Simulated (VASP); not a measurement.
Calculation: PBE GGA, VASP's PBE PAW potentials (set 64) (plane waves; VASP).

Input for VASP

### INCAR
```
SYSTEM  =  V3Si
PREC  =  Accurate; ENCUT  =  300; LREAL  =  F
LASPH  =  T
EDIFF  =  1E-6; NELM  =  100; ALGO  =  Normal
LMAXMIX  =  4
ISMEAR  =  -1; SIGMA  =  0.1
GGA  =  PE
ISPIN  =  2
IBRION  =  2; NSW  =  50; ISIF  =  3
EDIFFG  =  -0.01
LWAVE  =  F; LCHARG  =  F; LORBIT  =  11
```

**POSCAR**
```
V3Si
1.0
  4.6134050000   0.0000000000   0.0000000000
  0.0000000000   4.6134050000   0.0000000000
  0.0000000000   0.0000000000   4.6134050000
V Si
6 2
Direct
  0.2500000000   0.0000000000   0.5000000000
  0.7500000000   0.0000000000   0.5000000000
  0.5000000000   0.7500000000   0.0000000000
  0.5000000000   0.2500000000   0.0000000000
  0.0000000000   0.5000000000   0.7500000000
  0.0000000000   0.5000000000   0.2500000000
  0.0000000000   0.0000000000   0.0000000000
  0.5000000000   0.5000000000   0.5000000000
```

### KPOINTS
```
Automatic mesh
0
Gamma
5 5 5
0 0 0
```

POTCAR, in this order: V_sv Si (PBE.64 set). Program: vasp_std. The INCAR's line for the spin-polarised start is left out here.

The run wrote:

**OUTCAR**
```
 ion  position               nearest neighbor table
   1  0.250  0.000  0.500-   2 2.31   2 2.31   8 2.58   7 2.58   8 2.58   7 2.58   4 2.83   3 2.83
                             4 2.83   5 2.83   5 2.83   6 2.83   6 2.83   3 2.83
   2  0.750  0.000  0.500-   1 2.31   1 2.31   8 2.58   7 2.58   8 2.58   7 2.58   4 2.83   3 2.83
                             4 2.83   5 2.83   5 2.83   6 2.83   6 2.83   3 2.83
   3  0.500  0.750  0.000-   4 2.31   4 2.31   8 2.58   8 2.58   7 2.58   7 2.58   1 2.83   1 2.83
                             2 2.83   5 2.83   6 2.83   5 2.83   6 2.83   2 2.83
   4  0.500  0.250  0.000-   3 2.31   3 2.31   8 2.58   8 2.58   7 2.58   7 2.58   1 2.83   1 2.83
                             2 2.83   5 2.83   6 2.83   5 2.83   6 2.83   2 2.83
   5  0.000  0.500  0.750-   6 2.31   6 2.31   8 2.58   7 2.58   7 2.58   8 2.58   3 2.83   4 2.83
                             1 2.83   2 2.83   1 2.83   3 2.83   4 2.83   2 2.83
   6  0.000  0.500  0.250-   5 2.31   5 2.31   8 2.58   7 2.58   7 2.58   8 2.58   3 2.83   4 2.83
                             1 2.83   2 2.83   1 2.83   3 2.83   4 2.83   2 2.83
   7  0.000  0.000  0.000-   1 2.58   2 2.58   3 2.58   4 2.58   5 2.58   6 2.58   1 2.58   2 2.58
                             5 2.58   6 2.58   3 2.58   4 2.58
   8  0.500  0.500  0.500-   1 2.58   2 2.58   3 2.58   4 2.58   5 2.58   6 2.58   3 2.58   4 2.58
                             1 2.58   2 2.58   5 2.58   6 2.58
  LATTYP: Found a simple cubic cell.
 ALAT       =     4.6134050000
 Subroutine PRICEL returns:
 Original cell was already a primitive cell.
 Subroutine GETGRP returns: Found 48 space group operations
The static configuration has the point symmetry T_h .
 The point group associated with its full space group is O_h .
The dynamic configuration has the point symmetry T_h .
The overall configuration has the point symmetry T_h .
 Subroutine INISYM returns: Found 48 space group operations
 Subroutine IBZKPT returns following result:
 Found     10 irreducible k-points:

 Following reciprocal coordinates:
            Coordinates               Weight
  0.000000  0.000000  0.000000      1.000000
  0.200000  0.000000  0.000000      6.000000
  0.400000  0.000000  0.000000      6.000000
  0.200000  0.200000  0.000000     12.000000
  0.400000  0.200000  0.000000     24.000000
  0.400000  0.400000  0.000000     12.000000
  0.200000  0.200000  0.200000      8.000000
  0.400000  0.200000  0.200000     24.000000
...
```

**OSZICAR**
```
       N       E                     dE             d eps       ncg     rms          rms(c)
DAV:   1     0.999806635457E+03    0.99981E+03   -0.38065E+04  2416   0.119E+03
DAV:   2    -0.144064515430E+02   -0.10142E+04   -0.98086E+03  2304   0.478E+02
DAV:   3    -0.725158566811E+02   -0.58109E+02   -0.55815E+02  2821   0.122E+02
DAV:   4    -0.740664928648E+02   -0.15506E+01   -0.15355E+01  2768   0.182E+01
DAV:   5    -0.740920929927E+02   -0.25600E-01   -0.25560E-01  2696   0.245E+00    0.575E+01
DAV:   6    -0.681630806804E+02    0.59290E+01   -0.65581E+01  2572   0.428E+01    0.115E+01
DAV:   7    -0.685036408467E+02   -0.34056E+00   -0.34551E+00  2633   0.967E+00    0.101E+01
DAV:   8    -0.685158029642E+02   -0.12162E-01   -0.14957E-01  2741   0.172E+00    0.449E+00
DAV:   9    -0.684941669790E+02    0.21636E-01   -0.83647E-02  2593   0.119E+00    0.780E-01
DAV:  10    -0.684950855305E+02   -0.91855E-03   -0.93465E-03  2783   0.491E-01    0.333E-01
DAV:  11    -0.684953747725E+02   -0.28924E-03   -0.80978E-04  2892   0.151E-01    0.176E-01
DAV:  12    -0.684954827266E+02   -0.10795E-03   -0.14810E-04  2830   0.530E-02    0.523E-02
DAV:  13    -0.684954927406E+02   -0.10014E-04   -0.39303E-05  2514   0.274E-02    0.201E-02
DAV:  14    -0.684954899973E+02    0.27433E-05   -0.52853E-06  2476   0.127E-02    0.627E-03
DAV:  15    -0.684954890523E+02    0.94494E-06   -0.64738E-07  1458   0.498E-03
   1 F= -.68495489E+02 E0= -.68319523E+02  d E =-.684955E+02  mag=     0.0018
       N       E                     dE             d eps       ncg     rms          rms(c)
DAV:   1    -0.970947205216E+02   -0.28599E+02   -0.61429E+02  2504   0.190E+02    0.487E+01
DAV:   2    -0.730811844952E+02    0.24014E+02   -0.32724E+02  2719   0.893E+01    0.158E+01
DAV:   3    -0.685389918629E+02    0.45422E+01   -0.28035E+01  2574   0.234E+01    0.463E+00
DAV:   4    -0.682740820379E+02    0.26491E+00   -0.36389E+00  2636   0.502E+00    0.302E+00
DAV:   5    -0.682100275662E+02    0.64054E-01   -0.32324E-01  2565   0.281E+00    0.870E-01
DAV:   6    -0.682083023368E+02    0.17252E-02   -0.20364E-02  2935   0.661E-01    0.164E-01
DAV:   7    -0.682083728688E+02   -0.70532E-04   -0.31603E-03  2599   0.144E-01    0.601E-02
DAV:   8    -0.682083319275E+02    0.40941E-04   -0.25120E-04  2672   0.643E-02    0.380E-02
DAV:   9    -0.682083339725E+02   -0.20450E-05   -0.13242E-05  2396   0.118E-02    0.155E-02
DAV:  10    -0.682083384548E+02   -0.44823E-05   -0.11198E-06  1541   0.699E-03    0.328E-03
DAV:  11    -0.682083378013E+02    0.65356E-06   -0.62017E-07  1391   0.447E-03
   2 F= -.68208338E+02 E0= -.68021794E+02  d E =0.287151E+00  mag=     0.0000
       N       E                     dE             d eps       ncg     rms          rms(c)
DAV:   1    -0.779754830221E+02   -0.97671E+01   -0.20213E+02  2344   0.103E+02    0.340E+01
DAV:   2    -0.691220822447E+02    0.88534E+01   -0.61378E+01  2440   0.454E+01    0.789E+00
DAV:   3    -0.687982161743E+02    0.32387E+00   -0.14807E+00  2404   0.658E+00    0.389E+00
DAV:   4    -0.687036868829E+02    0.94529E-01   -0.63277E-01  2394   0.233E+00    0.107E+00
DAV:   5    -0.686934203720E+02    0.10267E-01   -0.63188E-02  2578   0.697E-01    0.859E-01
DAV:   6    -0.686934786087E+02   -0.58237E-04   -0.74119E-03  2508   0.481E-01    0.125E-01
DAV:   7    -0.686930941700E+02    0.38444E-03   -0.72845E-04  2653   0.791E-02    0.457E-02
DAV:   8    -0.686930552144E+02    0.38956E-04   -0.15342E-04  2462   0.299E-02    0.156E-02
DAV:   9    -0.686930517883E+02    0.34260E-05   -0.21869E-06  1932   0.626E-03    0.888E-03
DAV:  10    -0.686930512285E+02    0.55987E-06   -0.15394E-07  1428   0.199E-03
   3 F= -.68693051E+02 E0= -.68512993E+02  d E =-.197562E+00  mag=     0.0000
       N       E                     dE             d eps       ncg     rms          rms(c)
DAV:   1    -0.686959463348E+02   -0.28945E-02   -0.60066E-02  2363   0.183E+00    0.571E-01
DAV:   2    -0.686933675067E+02    0.25788E-02   -0.21352E-02  2399   0.813E-01    0.140E-01
DAV:   3    -0.686932216217E+02    0.14589E-03   -0.70301E-04  2378   0.135E-01    0.560E-02
DAV:   4    -0.686931967753E+02    0.24846E-04   -0.24100E-04  2146   0.374E-02    0.155E-02
DAV:   5    -0.686931925957E+02    0.41796E-05   -0.22461E-05  2146   0.183E-02    0.129E-02
DAV:   6    -0.686931929956E+02   -0.39994E-06   -0.17310E-06  1601   0.775E-03
   4 F= -.68693193E+02 E0= -.68513241E+02  d E =-.197704E+00  mag=     0.0000
```

OUTCAR:
```
------------------------ aborting loop because EDIFF is reached ----------------------------------------
  FORCE on cell =-STRESS in cart. coord.  units (eV):
  Direction    XX          YY          ZZ          XY          YZ          ZX
  --------------------------------------------------------------------------------------
  Total       -0.0237361     -0.0237361     -0.0237361      0.0000000      0.0000000     -0.0000000
  in kB       -0.3675819     -0.3675819     -0.3675819      0.0000000      0.0000000     -0.0000000
  external PRESSURE =      -0.3675819 kB  Pullay stress =       0.0000000 kB
  volume of cell :      103.46
      direct lattice vectors                 reciprocal lattice vectors
     4.694490900 -0.000000000  0.000000000     0.213015644  0.000000000  0.000000000
     0.000000000  4.694490900 -0.000000000     0.000000000  0.213015644 -0.000000000
    -0.000000000  0.000000000  4.694490900    -0.000000000  0.000000000  0.213015644
  FREE ENERGIE OF THE ION-ELECTRON SYSTEM (eV)
  ---------------------------------------------------
  free  energy   TOTEN  =       -68.6931929956 eV

  energy  without entropy=      -68.3332890303  energy(sigma->0) =      -68.51324101

 total charge

# of ion       s       p       d       tot
------------------------------------------
    1        2.301   6.239   3.158  11.698
    2        2.301   6.239   3.158  11.698
    3        2.301   6.239   3.158  11.698
    4        2.301   6.239   3.158  11.698
    5        2.301   6.239   3.158  11.698
    6        2.301   6.239   3.158  11.698
    7        0.728   0.964   0.000   1.692
    8        0.728   0.964   0.000   1.692
--------------------------------------------------
tot         15.265  39.361  18.946  73.572

 magnetization (x)

# of ion       s       p       d       tot
------------------------------------------
    1       -0.000   0.000   0.000   0.000
    2       -0.000   0.000   0.000   0.000
    3       -0.000   0.000   0.000   0.000
    4       -0.000   0.000   0.000   0.000
    5       -0.000   0.000   0.000   0.000
    6       -0.000   0.000   0.000   0.000
    7        0.000   0.000   0.000   0.000
    8        0.000   0.000   0.000   0.000
--------------------------------------------------
tot          0.000   0.000   0.000   0.000

 reached required accuracy - stopping structural energy minimisation
```
(Selected blocks of OUTCAR.)

**CONTCAR**
```
V3Si
   1.00000000000000
     4.6944909001083150   -0.0000000000000000    0.0000000000000000
     0.0000000000000000    4.6944909001083150   -0.0000000000000000
    -0.0000000000000000    0.0000000000000000    4.6944909001083150
  V               Si
     6     2
Direct
     0.2500000000000000    0.0000000000000000    0.5000000000000000
     0.7500000000000000    0.0000000000000000    0.5000000000000000
     0.5000000000000000    0.7500000000000000    0.0000000000000000
     0.5000000000000000    0.2500000000000000    0.0000000000000000
     0.0000000000000000    0.5000000000000000    0.7500000000000000
     0.0000000000000000    0.5000000000000000    0.2500000000000000
     0.0000000000000000    0.0000000000000000    0.0000000000000000
     0.5000000000000000    0.5000000000000000    0.5000000000000000
```

OUTCAR:
```
 val. band max:       10.4124588282   @ k =   0.2000   0.0000   0.0000

 cond. band min:      10.4340681419   @ k =   0.4000   0.4000   0.0000


 Fermi energy:        10.4127528434

 spin component 1

 k-point     1 :       0.0000    0.0000    0.0000
  band No.  band energies     occupation
      1     -53.3648      1.00000
      2     -53.2858      1.00000
      3     -53.2858      1.00000
      4     -53.0677      1.00000
      5     -53.0677      1.00000
      6     -53.0677      1.00000
      7     -27.8851      1.00000
      8     -27.8851      1.00000
      9     -27.7620      1.00000
     10     -27.3062      1.00000
     11     -27.3062      1.00000
     12     -27.3062      1.00000
     13     -27.0118      1.00000
     14     -27.0118      1.00000
     15     -27.0118      1.00000
     16     -26.9976      1.00000
     17     -26.9976      1.00000
     18     -26.9976      1.00000
     19     -26.9227      1.00000
     20     -26.9227      1.00000
     21     -26.9227      1.00000
     22     -26.4476      1.00000
     23     -26.4476      1.00000
     24     -26.4476      1.00000
     25       0.4196      1.00000
     26       2.6962      1.00000
     27       6.7580      1.00000
     28       6.7580      1.00000
     29       6.7580      1.00000
     30       7.2787      1.00000
     31       7.2787      1.00000
     32       7.2787      1.00000
     33       7.8115      1.00000
     34       7.8115      1.00000
     35       8.4864      1.00000
     36       8.4864      1.00000
     37       8.4864      1.00000
     38       8.6054      1.00000
     39       9.4665      0.99992
     40       9.7907      0.99802
     41       9.7907      0.99802
     42       9.7907      0.99802
     43      10.3825      0.57514
     44      10.3825      0.57514
     45      12.4141      0.00000
     46      12.4141      0.00000
     47      12.4141      0.00000
     48      13.0683      0.00000
     49      13.0683      0.00000
...
```

At this cut-off the stress carries a Pulay error, which pulls relaxed volumes low. Energy and stress use the plane-wave basis of the starting cell. The run has a spin-polarised start.

The structure comes from a computed database's V3Si entry, with the cell rescaled for the start, so the starting lattice constant isn't an equilibrium value; how it stands against other phases isn't given here. This run relaxes it. Symmetry was kept, so distortions that lower it aren't found. The run is one of a series of settings (EDIFFG = -0.01, IBRION = 2, ISIF = 3, NSW = 50 against the base run), some of them coarse on purpose.
